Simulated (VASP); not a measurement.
Method: PBEsol GGA, VASP's PBE PAW potentials (set 64) (plane waves; VASP).

VASP input:

### KPOINTS
```
Automatic mesh
0
Gamma
7 7 5
0 0 0
```

INCAR:
```
SYSTEM = Se
PREC = Accurate; ENCUT = 500; LREAL = F
LASPH = T
EDIFF = 1E-6; NELM = 100; ALGO = Normal
LMAXMIX = 4
ISMEAR = 0; SIGMA = 0.05
GGA = PS
IBRION = 2; NSW = 40; ISIF = 3
EDIFFG = -0.02; PSTRESS = 200
LWAVE = F; LCHARG = F
```

### POSCAR
```
Se
1
    1.7543824794    -3.0386795278     0.0000000000
    1.7543824794     3.0386795278    -0.0000000000
    0.0000000000    -0.0000000000     5.1232671501
Se
3
Direct
  1.0000000000   0.2932993512   0.6666670000
  0.7067006488   0.7067006488   0.0000000000
  0.2932993512   1.0000000000   0.3333330000
```

POTCAR, in this order: Se (PBE.64 set). Program: vasp_std.

The run wrote:

**OSZICAR**
```
       N       E                     dE             d eps       ncg     rms          rms(c)
DAV:   1     0.823947305633E+02    0.82395E+02   -0.78312E+03   832   0.118E+03
DAV:   2    -0.604266237822E+01   -0.88437E+02   -0.84596E+02  1159   0.184E+02
DAV:   3    -0.107943050964E+02   -0.47516E+01   -0.46997E+01  1002   0.485E+01
DAV:   4    -0.108318698920E+02   -0.37565E-01   -0.37484E-01   942   0.483E+00
DAV:   5    -0.108321687676E+02   -0.29888E-03   -0.29886E-03   967   0.366E-01    0.987E+00
DAV:   6    -0.108084144981E+02    0.23754E-01   -0.13342E-02   947   0.833E-01    0.598E+00
DAV:   7    -0.107996000490E+02    0.88144E-02   -0.24260E-02   917   0.112E+00    0.122E-01
DAV:   8    -0.107992684699E+02    0.33158E-03   -0.25335E-03   877   0.388E-01    0.767E-02
DAV:   9    -0.107992774780E+02   -0.90081E-05   -0.11495E-04  1017   0.745E-02    0.280E-02
DAV:  10    -0.107992793224E+02   -0.18443E-05   -0.21476E-06   644   0.133E-02    0.477E-03
DAV:  11    -0.107992791316E+02    0.19081E-06   -0.13284E-06   476   0.940E-03
   1 F= -.39805162E+01 E0= -.39805162E+01  d E =-.398052E+01
```

**OUTCAR**
```
------------------------ aborting loop because EDIFF is reached ----------------------------------------
  FORCE on cell =-STRESS in cart. coord.  units (eV):
  Direction    XX          YY          ZZ          XY          YZ          ZX
  --------------------------------------------------------------------------------------
  Total        6.7868836      6.7868833      6.7627385      0.0000000      0.0000000      0.0000000
  in kB      199.0649514    199.0649432    198.3567551      0.0000000      0.0000000      0.0000000
  external PRESSURE =      -1.1711168 kB  Pullay stress =     200.0000000 kB
  volume of cell :       54.62
      direct lattice vectors                 reciprocal lattice vectors
     1.754382479 -3.038679528  0.000000000     0.285000566 -0.164545157  0.000000000
     1.754382479  3.038679528  0.000000000     0.285000566  0.164545157  0.000000000
     0.000000000  0.000000000  5.123267150     0.000000000  0.000000000  0.195187948
 POSITION                                       TOTAL-FORCE (eV/Angst)
 -----------------------------------------------------------------------------------
      0.51456      0.89124      3.41551         0.009496      0.016448     -0.000000
      2.47965      0.00000      0.00000        -0.018993      0.000000      0.000000
      0.51456     -0.89124      1.70775         0.009496     -0.016448      0.000000
 -----------------------------------------------------------------------------------
    total drift:                               -0.000244     -0.000424      0.000013
  FREE ENERGIE OF THE ION-ELECTRON SYSTEM (eV)
  ---------------------------------------------------
  free  energy   TOTEN  =       -10.7992791316 eV

  energy  without entropy=      -10.7992791315  energy(sigma->0) =      -10.79927913
  enthalpy is  TOTEN    =        -3.9805161792 eV   P V=        6.8187629524

 reached required accuracy - stopping structural energy minimisation
```
(Selected blocks of OUTCAR.)

At this pressure the chains are pressed close together: neighbours are 2.47 Å apart within a chain and 2.75 Å between chains, so the chains are no longer only weakly bound to each other. No dispersion term was used.

The crystal is selenium held in its trigonal chain structure, which is the stable form at ambient pressure; real selenium has already transformed to another phase at the pressure used here. It was relaxed first under an external pressure of 20 GPa.
